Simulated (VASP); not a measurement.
Method: PBE GGA, VASP's PBE PAW potentials (set 64) (plane waves; VASP).

VASP ran on this input.

File POSCAR:
```
HgS
4.2193060
  0.0000000000   0.7071068086   0.7071068086
  0.7071068086   0.0000000000   0.7071068086
  0.7071068086   0.7071068086   0.0000000000
Hg S
1 1
Cartesian
  0.0000000000   0.0000000000   0.0000000000
  0.3535534043   0.3535534043   0.3535534043
```

**INCAR**
```
! general
SYSTEM =HgS
PREC   =Accurate
ENCUT  =400   ! plane-wave cut-off (eV)
LREAL  =.FALSE.   ! projection in real space or not
LASPH  =.TRUE.

! electronic loop
EDIFF  =1E-6   ! SCF stop (eV)
NELM   =100   ! most electronic steps
ALGO   =Normal
LMAXMIX=6   ! l cut-off of mixed one-centre charges

! smearing
ISMEAR =0
SIGMA  =0.05   ! width (eV)

! functional
GGA    =PE

! spin
ISPIN  =2   ! spin-polarised
MAGMOM =2*1.0

! ions
ISIF   =2   ! forces and stress, cell fixed

! output
LWAVE  =.FALSE.
LCHARG =.FALSE.
```

KPOINTS:
```
Automatic mesh
0
Gamma
6 6 6
0 0 0
```

POTCAR, in this order: Hg S (PBE.64 set). Program: vasp_std.

The resulting files:

File OUTCAR:
```
 ion  position               nearest neighbor table
   1  0.000  0.000  0.000-   2 2.58   2 2.58   2 2.58   2 2.58
   2  0.250  0.250  0.250-   1 2.58   1 2.58   1 2.58   1 2.58
  LATTYP: Found a face centered cubic cell.
 ALAT       =     5.9670000000
 Subroutine PRICEL returns:
 Original cell was already a primitive cell.
 Subroutine GETGRP returns: Found 24 space group operations
The static configuration has the point symmetry T_d .
The dynamic configuration has the point symmetry T_d .
The overall configuration has the point symmetry T_d .
 Subroutine INISYM returns: Found 24 space group operations
 Subroutine IBZKPT returns following result:
 Found     16 irreducible k-points:

 Following reciprocal coordinates:
            Coordinates               Weight
  0.000000  0.000000  0.000000      1.000000
  0.166667  0.000000  0.000000      8.000000
  0.333333  0.000000  0.000000      8.000000
  0.500000  0.000000  0.000000      4.000000
  0.166667  0.166667  0.000000      6.000000
  0.333333  0.166667  0.000000     24.000000
  0.500000  0.166667  0.000000     24.000000
 -0.333333  0.166667  0.000000     24.000000
 -0.166667  0.166667  0.000000     12.000000
  0.333333  0.333333  0.000000      6.000000
  0.500000  0.333333  0.000000     24.000000
 -0.333333  0.333333  0.000000     12.000000
  0.500000  0.500000  0.000000      3.000000
  0.500000  0.333333  0.166667     24.000000
 -0.333333  0.333333  0.166667     24.000000
 -0.333333  0.500000  0.166667     12.000000
   k-points           NKPTS =     16   k-points in BZ     NKDIM =     16   number of bands    NBANDS=     14
   number of dos      NEDOS =    301   number of ions     NIONS =      2
   total plane-waves  NPLWV =  21952
   dimension x,y,z NGX =    28 NGY =   28 NGZ =   28
   dimension x,y,z NGXF=    56 NGYF=   56 NGZF=   56
   ions per type =               1   1
   PREC   = accura    normal or accurate (medium, high low for compatibility)
...
```

File OSZICAR:
```
       N       E                     dE             d eps       ncg     rms          rms(c)
DAV:   1     0.950186015139E+02    0.95019E+02   -0.76498E+03   920   0.937E+02
DAV:   2    -0.855473116985E+00   -0.95874E+02   -0.90855E+02  1046   0.246E+02
DAV:   3    -0.461471516937E+01   -0.37592E+01   -0.37442E+01  1070   0.498E+01
DAV:   4    -0.464230222558E+01   -0.27587E-01   -0.27583E-01  1076   0.434E+00
DAV:   5    -0.464269757994E+01   -0.39535E-03   -0.39535E-03  1118   0.510E-01    0.108E+01
DAV:   6    -0.454315014003E+01    0.99547E-01   -0.88499E-01  1262   0.138E+01    0.755E+00
DAV:   7    -0.455048457447E+01   -0.73344E-02   -0.19204E-01   902   0.338E+00    0.418E+00
DAV:   8    -0.455643317119E+01   -0.59486E-02   -0.26180E-02   896   0.166E+00    0.127E+00
DAV:   9    -0.454822216931E+01    0.82110E-02   -0.41531E-03   920   0.559E-01    0.325E-01
DAV:  10    -0.454774494589E+01    0.47722E-03   -0.48194E-04  1052   0.250E-01    0.121E-01
DAV:  11    -0.454780122732E+01   -0.56281E-04   -0.53945E-05   980   0.751E-02    0.748E-02
DAV:  12    -0.454784030834E+01   -0.39081E-04   -0.17928E-05   950   0.349E-02    0.375E-02
DAV:  13    -0.454786137378E+01   -0.21065E-04   -0.21094E-05   932   0.388E-02    0.991E-03
DAV:  14    -0.454786277991E+01   -0.14061E-05   -0.13204E-06   842   0.107E-02    0.294E-03
DAV:  15    -0.454786304246E+01   -0.26255E-06   -0.22775E-07   676   0.351E-03
   1 F= -.45478630E+01 E0= -.45476845E+01  d E =-.357089E-03  mag=    -0.0000
```

File OUTCAR:
```
------------------------ aborting loop because EDIFF is reached ----------------------------------------
  FORCE on cell =-STRESS in cart. coord.  units (eV):
  Direction    XX          YY          ZZ          XY          YZ          ZX
  --------------------------------------------------------------------------------------
  Total        0.3038354      0.3038354      0.3038354      0.0000000      0.0000000     -0.0000000
  in kB        9.1651750      9.1651750      9.1651750      0.0000000      0.0000000     -0.0000000
  external PRESSURE =       9.1651750 kB  Pullay stress =       0.0000000 kB
  volume of cell :       53.11
      direct lattice vectors                 reciprocal lattice vectors
     0.000000000  2.983500000  2.983500000    -0.167588403  0.167588403  0.167588403
     2.983500000  0.000000000  2.983500000     0.167588403 -0.167588403  0.167588403
     2.983500000  2.983500000  0.000000000     0.167588403  0.167588403 -0.167588403
  FREE ENERGIE OF THE ION-ELECTRON SYSTEM (eV)
  ---------------------------------------------------
  free  energy   TOTEN  =        -4.5478630425 eV

  energy  without entropy=       -4.5475059538  energy(sigma->0) =       -4.54768450
```
(Selected blocks of OUTCAR.)

The moments were started parallel, and other spin orders were not tried in this run.

The compound is HgS in the zinc blende structure, metacinnabar; cinnabar is the stable form. The cell was not relaxed at this level. The k-mesh is coarse (spacing up to 0.30 per Å, 2π included), so the numbers may not be converged in it.
